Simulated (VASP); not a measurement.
## GaAs (relaxed from the wurtzite structure, space group P6_3mc): computed properties

These are PBEsol GGA, VASP's PBE PAW potentials (set 64) (plane waves; VASP) values and carry that method's errors.

| Property | Result |
|---|---|
| space group | P6_3mc (186) |
| cell | a = 3.9878 Å, b = 3.9878 Å, c = 6.5707 Å, α = 90.00°, β = 90.00°, γ = 120.00° |
| volume per atom | 22.62 Å³/atom |
| band gap (over mesh and band path) | 0.45 eV |
| smallest direct gap (over mesh and band path) | 0.45 eV |
| band-edge character | direct, Γ to Γ |
| density | 5.31 g/cm³ |

```
CELL_PARAMETERS angstrom
      3.98779     0.00000     0.00000
     -1.99389     3.45353     0.00000
      0.00000     0.00000     6.57071
ATOMIC_POSITIONS crystal
  Ga 0.33333 0.66667 0.00053
  Ga 0.66667 0.33333 0.50053
  As 0.33333 0.66667 0.37447
  As 0.66667 0.33333 0.87447
```

The structure was generated: GaAs was put into the wurtzite type (P6_3mc), which need not be its known phase. It was relaxed first. Symmetry was kept, so distortions that lower it aren't found.
